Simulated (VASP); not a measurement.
# Bi2Ir2O7: structure and properties in VASP, part 3 of 7

What structure does Bi2Ir2O7 take at this level, and what are its properties? The start is a computed cell from the Materials Project.

VASP 6.6.1; PBEsol, no spin polarisation; plane waves and PAW (Bi_d, Ir, O).

Still holding for the runs below: This run has no spin polarisation, although Ir can carry a moment. The k-mesh is coarse for a metal.

So far. Step 2 (Full relaxation (PBEsol)): It ends with a largest force of 0.008 eV/Å and a pressure of 0.01 GPa. Step 3 (Single point with fields (PBEsol)): In this run the pressure is 0.00 GPa, small enough to go on.

## (4) Band structure (PBEsol)

The mesh alone shows little of the dispersion and can miss band extrema, so KPOINTS_OPT adds a path through the symmetry points after the self-consistent cycle.

The input, INCAR:

```
SYSTEM = Bi2Ir2O7
PREC = Accurate
ENCUT = 520
EDIFF = 1E-06
NELM = 100
ISMEAR = 0
SIGMA = 0.05
LREAL = Auto
ALGO = Fast
GGA = PS
NBANDS = 138
LASPH = .TRUE.
LORBIT = 11
LWAVE = .FALSE.
LCHARG = .FALSE.
KPAR = 8
```

The input, POSCAR:

```
Bi2Ir2O7
1.0
    0.0000000000      5.1598405794      5.1598405794
    5.1598405794      0.0000000000      5.1598405794
    5.1598405794      5.1598405794      0.0000000000
Bi Ir O
4 4 14
Direct
    0.1250000000      0.6250000000      0.6250000000
    0.6250000000      0.1250000000      0.6250000000
    0.6250000000      0.6250000000      0.1250000000
    0.6250000000      0.6250000000      0.6250000000
    0.6250000000      0.1250000000      0.1250000000
    0.1250000000      0.6250000000      0.1250000000
    0.1250000000      0.1250000000      0.6250000000
    0.1250000000      0.1250000000      0.1250000000
    0.2062134535      0.2062134535      0.7937865465
    0.7937865465      0.7937865465      0.2062134535
    0.2062134535      0.7937865465      0.2062134535
    0.7937865465      0.2062134535      0.7937865465
    0.7937865465      0.2062134535      0.2062134535
    0.2062134535      0.7937865465      0.7937865465
    0.0437865465      0.0437865465      0.4562134535
    0.4562134535      0.4562134535      0.0437865465
    0.0437865465      0.4562134535      0.0437865465
    0.4562134535      0.0437865465      0.4562134535
    0.4562134535      0.0437865465      0.0437865465
    0.0437865465      0.4562134535      0.4562134535
    0.7500000000      0.7500000000      0.7500000000
    0.5000000000      0.5000000000      0.5000000000
```

The input, KPOINTS:

```
Automatic mesh
0
Gamma
4 4 4
0 0 0
```

The input, KPOINTS_OPT:

```
Line mode
12
Line-mode
Reciprocal
  0.00000000   0.00000000   0.00000000 GAMMA
  0.50000000   0.00000000   0.50000000 X

  0.50000000   0.00000000   0.50000000 X
  0.50000000   0.25000000   0.75000000 W

  0.50000000   0.25000000   0.75000000 W
  0.37500000   0.37500000   0.75000000 K

  0.37500000   0.37500000   0.75000000 K
  0.00000000   0.00000000   0.00000000 GAMMA

  0.00000000   0.00000000   0.00000000 GAMMA
  0.50000000   0.50000000   0.50000000 L

  0.50000000   0.50000000   0.50000000 L
  0.62500000   0.25000000   0.62500000 U

  0.62500000   0.25000000   0.62500000 U
  0.50000000   0.25000000   0.75000000 W

  0.50000000   0.25000000   0.75000000 W
  0.50000000   0.50000000   0.50000000 L

  0.50000000   0.50000000   0.50000000 L
  0.37500000   0.37500000   0.75000000 K

  0.62500000   0.25000000   0.62500000 U
  0.50000000   0.00000000   0.50000000 X
```

Potentials, in the order of the species: Bi_d, Ir and O (PBE family, release 64).

Launch:

```
> mpirun -np 8 vasp_std
```

What it wrote:

```text
[banner, memory and clock lines left out]
running    8 mpi-ranks, on    1 nodes
 distrk:  each k-point on    1 cores,    8 groups
 distr:  one band on    1 cores,    1 groups

 POSCAR found type information on POSCAR BiIrO
 POSCAR found :  3 types and      22 ions
 [... a notice as in an earlier step ...]

 [... a notice as in an earlier step ...]

 LDA part: xc-table for (Slater+PW92), standard interpolation
 POSCAR, INCAR and KPOINTS ok, starting setup
 FFT: planning ... GRIDC
 FFT: planning ... GRID_SOFT
 FFT: planning ... GRID
 WAVECAR not read
 entering main loop
       N       E                     dE             d eps       ncg     rms          rms(c)
DAV:   1     0.254750885311E+04    0.25475E+04   -0.79374E+04  2208   0.154E+03
DAV:   2     0.294560309224E+03   -0.22529E+04   -0.20724E+04  2216   0.462E+02
DAV:   3    -0.142385112422E+03   -0.43695E+03   -0.40101E+03  2372   0.208E+02
DAV:   4    -0.175880557881E+03   -0.33495E+02   -0.32713E+02  2600   0.606E+01
DAV:   5    -0.176874471301E+03   -0.99391E+00   -0.99139E+00  2608   0.105E+01    0.655E+01
RMM:   6    -0.155641282669E+03    0.21233E+02   -0.60523E+01  2616   0.198E+01    0.389E+01
RMM:   7    -0.153272434147E+03    0.23688E+01   -0.72802E+00  2554   0.102E+01    0.162E+01
RMM:   8    -0.152924725535E+03    0.34771E+00   -0.16818E+00  3022   0.337E+00    0.501E+00
RMM:   9    -0.152923280932E+03    0.14446E-02   -0.34990E-01  3132   0.181E+00    0.518E-01
RMM:  10    -0.152931223341E+03   -0.79424E-02   -0.92865E-02  3554   0.807E-01    0.394E-01
RMM:  11    -0.152931738319E+03   -0.51498E-03   -0.14882E-02  3558   0.373E-01    0.171E-01
RMM:  12    -0.152932207241E+03   -0.46892E-03   -0.36015E-03  3300   0.156E-01    0.592E-02
RMM:  13    -0.152932233485E+03   -0.26244E-04   -0.71746E-04  3871   0.695E-02    0.244E-02
RMM:  14    -0.152932250830E+03   -0.17345E-04   -0.10028E-04  3621   0.263E-02    0.173E-02
RMM:  15    -0.152932247427E+03    0.34026E-05   -0.28133E-05  3151   0.139E-02    0.637E-03
RMM:  16    -0.152932248202E+03   -0.77460E-06   -0.77148E-06  2947   0.722E-03
   1 F= -.15293225E+03 E0= -.15292106E+03  d E =-.223729E-01
 Start KPOINTS_OPT (optional k-point list driver)
k-point batch [1-8\120]
       N       E                     dE             ncg
DAV:   1     0.156599285043E+05    0.65138E+04     2208
DAV:   2    -0.198672650712E+04   -0.17647E+05     2216
DAV:   3    -0.528385603142E+04   -0.32971E+04     2438
DAV:   4    -0.553137326441E+04   -0.24752E+03     2592
DAV:   5    -0.553849559599E+04   -0.71223E+01     2672
DAV:   6    -0.553880846632E+04   -0.31287E+00     3088
DAV:   7    -0.553881690558E+04   -0.84393E-02     3016
DAV:   8    -0.553881711153E+04   -0.20595E-03     3144
DAV:   9    -0.553881711481E+04   -0.32745E-05     2320
DAV:  10    -0.553881711499E+04   -0.18104E-06     1648
[...]
k-point batch [113-120\120]
       N       E                     dE             ncg
DAV:   1     0.155988639319E+05   -0.13352E+05     2216
DAV:   2    -0.201954794617E+04   -0.17618E+05     2216
DAV:   3    -0.526006761361E+04   -0.32405E+04     2414
DAV:   4    -0.550563469910E+04   -0.24557E+03     2624
DAV:   5    -0.551278318622E+04   -0.71485E+01     2608
DAV:   6    -0.551313339029E+04   -0.35020E+00     3128
DAV:   7    -0.551313991442E+04   -0.65241E-02     2944
DAV:   8    -0.551314003401E+04   -0.11959E-03     3152
DAV:   9    -0.551314003688E+04   -0.28743E-05     2304
DAV:  10    -0.551314003704E+04   -0.16108E-06     1616
```

The job ended after 8.1 min (8 MPI ranks of Intel Xeon 6975P-C (Granite Rapids), shared host; peak memory 5.1 GiB).

OUTCAR, selected parts (step 4):

```text
 Found      8 irreducible k-points:

   k-points           NKPTS =      8   k-points in BZ     NKDIM =      8   number of bands    NBANDS=    138

   NELECT =     180.0000    total number of electrons

 E-fermi :   7.2169

 k-point     3 :       0.5000    0.0000    0.0000
  band No.  band energies     occupation
    ...
     87       6.6030      2.00000
     88       6.6030      2.00000
     89       7.1092      1.99770
     90       7.2176      0.98431
     91       7.2177      0.98370
     92       7.6958      0.00000
     93       8.8892      0.00000
     94       9.3829      0.00000
     95       9.3829      0.00000
     96       9.7440      0.00000
    ...

 k-point     4 :       0.2500    0.2500    0.0000
  band No.  band energies     occupation
    ...
     85       6.1851      2.00000
     86       6.1851      2.00000
     87       6.4829      2.00000
     88       6.4829      2.00000
     89       7.0405      2.00000
     90       7.6874      0.00000
     91       7.6874      0.00000
     92       7.7971      0.00000
     93       9.1699      0.00000
     94       9.2282      0.00000
    ...

  Total       -0.0056451     -0.0056451     -0.0056451      0.0000000     -0.0000000      0.0000000
  in kB       -0.0329190     -0.0329190     -0.0329190      0.0000000     -0.0000000      0.0000000
  external PRESSURE =      -0.0329190 kB  Pullay stress =       0.0000000 kB

 POSITION                                       TOTAL-FORCE (eV/Angst)
 -----------------------------------------------------------------------------------
      6.44980      3.86988      3.86988         0.000000      0.000000      0.000000
      3.86988      6.44980      3.86988         0.000000      0.000000      0.000000
      3.86988      3.86988      6.44980         0.000000      0.000000      0.000000
      6.44980      6.44980      6.44980         0.000000      0.000000      0.000000
      1.28996      3.86988      3.86988         0.000000      0.000000      0.000000
      3.86988      1.28996      3.86988         0.000000      0.000000      0.000000
      3.86988      3.86988      1.28996         0.000000      0.000000      0.000000
      1.28996      1.28996      1.28996         0.000000      0.000000      0.000000
      5.15984      5.15984      2.12806         0.000000      0.000000     -0.008656
      5.15984      5.15984      8.19162         0.000000      0.000000      0.008656
      5.15984      2.12806      5.15984         0.000000     -0.008656      0.000000
      5.15984      8.19162      5.15984         0.000000      0.008656      0.000000
      2.12806      5.15984      5.15984        -0.008656      0.000000      0.000000
      8.19162      5.15984      5.15984         0.008656      0.000000      0.000000
      2.57992      2.57992      0.45186         0.000000      0.000000      0.008656
      2.57992      2.57992      4.70798         0.000000      0.000000     -0.008656
      2.57992      0.45186      2.57992         0.000000      0.008656      0.000000
      2.57992      4.70798      2.57992         0.000000     -0.008656      0.000000
      0.45186      2.57992      2.57992         0.008656      0.000000      0.000000
      4.70798      2.57992      2.57992        -0.008656      0.000000      0.000000
      7.73976      7.73976      7.73976         0.000000      0.000000      0.000000
      5.15984      5.15984      5.15984         0.000000      0.000000      0.000000
 -----------------------------------------------------------------------------------
    total drift:                                0.000000      0.000000      0.000000

  FREE ENERGIE OF THE ION-ELECTRON SYSTEM (eV)
  ---------------------------------------------------
  free  energy   TOTEN  =      -152.9322482020 eV

  energy  without entropy=     -152.9098752792  energy(sigma->0) =     -152.92106174

[... 12 parts as in an earlier step ...]

[... 2 further parts left out ...]
```

Spin-orbit coupling is off here; with elements this heavy it splits and shifts levels by tenths of an eV or more.

This step gave:

```yaml
scf_cycles: 16
bands: 138
pressure: -0.003292 GPa
```

Electronic bands along the path, in eV, zero at the Fermi level; # counts the bands kept:

| point | #49 | #50 | #51 | #52 | #53 | #54 | #55 | #56 |
| --- | --- | --- | --- | --- | --- | --- | --- | --- |
| Γ | -0.66 | -0.66 | -0.30 | 0.84 | 0.84 | 0.84 | 1.71 | 2.29 |
| 0.55 of the way | -0.72 | -0.72 | -0.17 | 0.41 | 0.41 | 0.53 | 1.90 | 1.97 |
| X | -0.52 | -0.52 | -0.03 | -0.03 | 0.03 | 0.03 | 1.60 | 1.60 |
| 0.55 of the way | -0.61 | -0.61 | -0.15 | -0.15 | 0.07 | 0.07 | 1.72 | 1.72 |
| W | -0.76 | -0.76 | -0.23 | -0.23 | 0.08 | 0.08 | 1.87 | 1.87 |
| 0.45 of the way | -0.70 | -0.69 | -0.30 | -0.21 | 0.04 | 0.19 | 1.77 | 1.90 |
| K | -0.65 | -0.59 | -0.33 | -0.31 | 0.08 | 0.24 | 1.70 | 1.90 |
| 0.45 of the way | -0.78 | -0.75 | -0.18 | 0.20 | 0.39 | 0.61 | 2.00 | 2.14 |
| Γ | -0.66 | -0.66 | -0.30 | 0.84 | 0.84 | 0.84 | 1.71 | 2.29 |
| 0.55 of the way | -0.72 | -0.72 | -0.18 | 0.45 | 0.45 | 0.67 | 1.86 | 2.24 |
| L | -0.61 | -0.61 | -0.11 | 0.00 | 0.00 | 0.48 | 1.67 | 2.17 |
| 0.45 of the way | -0.69 | -0.63 | -0.19 | -0.13 | 0.00 | 0.48 | 1.74 | 2.11 |
| U | -0.65 | -0.59 | -0.33 | -0.31 | 0.08 | 0.24 | 1.70 | 1.90 |
| 0.45 of the way | -0.68 | -0.68 | -0.31 | -0.23 | 0.05 | 0.20 | 1.75 | 1.90 |
| W | -0.76 | -0.76 | -0.23 | -0.23 | 0.08 | 0.08 | 1.87 | 1.87 |
| 0.45 of the way | -0.75 | -0.65 | -0.34 | -0.07 | -0.06 | 0.42 | 1.78 | 2.05 |
| L | -0.61 | -0.61 | -0.11 | 0.00 | 0.00 | 0.48 | 1.67 | 2.17 |
| 0.55 of the way | -0.73 | -0.64 | -0.22 | -0.19 | 0.02 | 0.46 | 1.76 | 2.09 |
| K | -0.65 | -0.59 | -0.33 | -0.31 | 0.08 | 0.24 | 1.70 | 1.90 |
| jump to U | -0.65 | -0.59 | -0.33 | -0.31 | 0.08 | 0.24 | 1.70 | 1.90 |
| 0.55 of the way | -0.56 | -0.54 | -0.12 | -0.09 | 0.05 | 0.09 | 1.62 | 1.66 |
| X | -0.52 | -0.52 | -0.03 | -0.03 | 0.03 | 0.03 | 1.60 | 1.60 |

Of the projections kept (Bi, Ir, O), the largest for each band there; the rest of the weight can lie on other orbitals:

| point | #49 | #50 | #51 | #52 | #53 | #54 | #55 | #56 |
| --- | --- | --- | --- | --- | --- | --- | --- | --- |
| Γ | Ir 0.60 | Ir 0.60 | Ir 0.63 | Ir 0.59 | Ir 0.59 | Ir 0.59 | Bi 0.62 | Ir 0.71 |
| X | Ir 0.74 | Ir 0.74 | Ir 0.56 | Ir 0.56 | Ir 0.57 | Ir 0.57 | Ir 0.50 | Ir 0.50 |
| W | Ir 0.73 | Ir 0.73 | Ir 0.51 | Ir 0.51 | Ir 0.57 | Ir 0.57 | Ir 0.45 | Ir 0.45 |
| K | Ir 0.73 | Ir 0.74 | Ir 0.52 | Ir 0.54 | Ir 0.57 | Ir 0.56 | Ir 0.50 | Ir 0.45 |
| Γ | Ir 0.60 | Ir 0.60 | Ir 0.63 | Ir 0.59 | Ir 0.59 | Ir 0.59 | Bi 0.62 | Ir 0.71 |
| L | Ir 0.71 | Ir 0.71 | Ir 0.60 | Ir 0.56 | Ir 0.56 | Ir 0.57 | Ir 0.41 | Ir 0.62 |

There is no gap at this level.

(Continued in part 4 of 7.)

[Lines on the potential files, build, host, timing and source positions are cut from VASP's logs without a mark.]

[Logs are printed without paths, hosts, clocks, repeated set-up lines and the standing remarks that a program may print on its own settings, such as how far it seeks lower states.]

[Hosts, paths, dates, database ids (printed as entryN), source tags and the programs' standing remarks are cut or masked in the printed files.]

[A measured line is paired with the nearest computed mode of its activity, which favours agreement.]

[In band tables of VASP the shares of atoms and orbitals are scaled to a sum of 1 inside the atoms' spheres.]
